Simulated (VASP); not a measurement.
Computed with PBE GGA, VASP's PBE PAW potentials (set 64) (plane waves; VASP 6.6.1).

The input files of a VASP run:

File POSCAR:
```
ZrN
1
    0.0000000000     2.2978447746     2.2978447746
    2.2978447746    -0.0000000000     2.2978447746
    2.2978447746     2.2978447746     0.0000000000
Zr N
1 1
Direct
  0.0000000000   0.0000000000   0.0000000000
  0.5000000000   0.5000000000   0.5000000000
```

File KPOINTS:
```
k-points along high-symmetry lines
15
Line-mode
Reciprocal
  0.000000   0.000000   0.000000 ! GAMMA
  0.500000   0.000000   0.500000 ! X

  0.500000   0.000000   0.500000 ! X
  0.625000   0.250000   0.625000 ! U

  0.375000   0.375000   0.750000 ! K
  0.000000   0.000000   0.000000 ! GAMMA

  0.000000   0.000000   0.000000 ! GAMMA
  0.500000   0.500000   0.500000 ! L

  0.500000   0.500000   0.500000 ! L
  0.500000   0.250000   0.750000 ! W

  0.500000   0.250000   0.750000 ! W
  0.500000   0.000000   0.500000 ! X
```

**INCAR**
```
SYSTEM = ZrN
PREC = Accurate
ENCUT = 520
EDIFF = 1E-7
NELM = 100
ALGO = Normal
LREAL = .FALSE.
LASPH = .TRUE.
ISMEAR = 0
SIGMA = 0.05
GGA = PE
LMAXMIX = 4
LWAVE = .FALSE.
LCHARG = .FALSE.
LORBIT = 11
ICHARG = 11
```

POTCAR, in this order: Zr_sv N (PBE.64 set). Program: vasp_std. Read from the step before: CHGCAR.

The resulting files:

### OUTCAR
```
 ion  position               nearest neighbor table
   1  0.000  0.000  0.000-   2 2.30   2 2.30   2 2.30   2 2.30   2 2.30   2 2.30
   2  0.500  0.500  0.500-   1 2.30   1 2.30   1 2.30   1 2.30   1 2.30   1 2.30
  LATTYP: Found a face centered cubic cell.
 ALAT       =     4.5956895492
 Subroutine PRICEL returns:
 Original cell was already a primitive cell.
 Subroutine GETGRP returns: Found 48 space group operations
The static configuration has the point symmetry O_h .
The dynamic configuration has the point symmetry O_h .
 Subroutine INISYM returns: Found 48 space group operations
   k-points           NKPTS =     90   k-points in BZ     NKDIM =     90   number of bands    NBANDS=     12
   number of dos      NEDOS =    301   number of ions     NIONS =      2
   total plane-waves  NPLWV =  13824
   dimension x,y,z NGX =    24 NGY =   24 NGZ =   24
   dimension x,y,z NGXF=    48 NGYF=   48 NGZF=   48
   ions per type =               1   1
   PREC   = accura    normal or accurate (medium, high low for compatibility)
   ISTART =      0    job   : 0-new  1-cont  2-samecut
   ICHARG =     11    charge: 1-file 2-atom 10-const
   ISPIN  =      1    spin polarized calculation?
   LNONCOLLINEAR =      F non collinear calculations
   LSORBIT =      F    spin-orbit coupling
   INIWAV =      1    electr: 0-lowe 1-rand  2-diag
   ENCUT  =  520.0 eV  38.22 Ry    6.18 a.u.   6.04  6.04  6.04*2*pi/ulx,y,z
...
```

OSZICAR:
```
       N       E                     dE             d eps       ncg     rms          rms(c)
DAV:   1     0.129260929694E+03    0.12926E+03   -0.96712E+03  2160   0.141E+03
DAV:   2    -0.114973516154E+02   -0.14076E+03   -0.13465E+03  2484   0.371E+02
DAV:   3    -0.180847434091E+02   -0.65874E+01   -0.64374E+01  3240   0.716E+01
DAV:   4    -0.183010264058E+02   -0.21628E+00   -0.21601E+00  2836   0.118E+01
DAV:   5    -0.183070676658E+02   -0.60413E-02   -0.60272E-02  3048   0.162E+00
DAV:   6    -0.183071953656E+02   -0.12770E-03   -0.12770E-03  2824   0.187E-01
DAV:   7    -0.183071965210E+02   -0.11553E-05   -0.11539E-05  3040   0.190E-02
DAV:   8    -0.183071965444E+02   -0.23450E-07   -0.25225E-07  1976   0.197E-03
   1 F= -.18307197E+02 E0= -.18305296E+02  d E =-.380175E-02
```

OUTCAR:
```
 val. band max:       11.4485420481   @ k =   0.5000   0.1786   0.6786

 cond. band min:      11.4813992422   @ k =   0.0000   0.0000   0.0000



 k-point     1 :       0.0000    0.0000    0.0000
  band No.  band energies     occupation
      1     -37.7335      2.00000
      2     -15.3615      2.00000
      3     -15.3615      2.00000
      4     -15.3615      2.00000
      5      -4.3637      2.00000
      6       9.2313      2.00000
      7       9.2313      2.00000
      8       9.2313      2.00000
      9      11.4814      0.84016
     10      11.4814      0.84016
     11      11.4814      0.84016
     12      13.4452      0.00000

 k-point     2 :       0.0357    0.0000    0.0357
  band No.  band energies     occupation
      1     -37.7313      2.00000
      2     -15.3768      2.00000
      3     -15.3659      2.00000
      4     -15.3659      2.00000
      5      -4.3294      2.00000
      6       8.9828      2.00000
      7       9.1746      2.00000
      8       9.1746      2.00000
      9      11.4206      1.87107
     10      11.5967      0.00053
     11      11.5967      0.00053
     12      13.4635      0.00000

 k-point     3 :       0.0714    0.0000    0.0714
  band No.  band energies     occupation
      1     -37.7246      2.00000
      2     -15.4215      2.00000
      3     -15.3789      2.00000
      4     -15.3789      2.00000
      5      -4.2313      2.00000
      6       8.3974      2.00000
      7       9.0369      2.00000
      8       9.0369      2.00000
      9      11.2481      2.00000
     10      11.9082      0.00000
     11      11.9082      0.00000
     12      13.5180      0.00000

 k-point     4 :       0.1071    0.0000    0.1071
  band No.  band energies     occupation
      1     -37.7139      2.00000
      2     -15.4912      2.00000
      3     -15.4000      2.00000
      4     -15.4000      2.00000
      5      -4.0834      2.00000
      6       7.7102      2.00000
      7       8.8744      2.00000
...
```

The density is held fixed in this step, so its total energy and stress have no physical meaning.

The compound is ZrN in the rock salt structure. It was relaxed first. The electron count is odd and the run is not spin-polarised, which forces a metal.
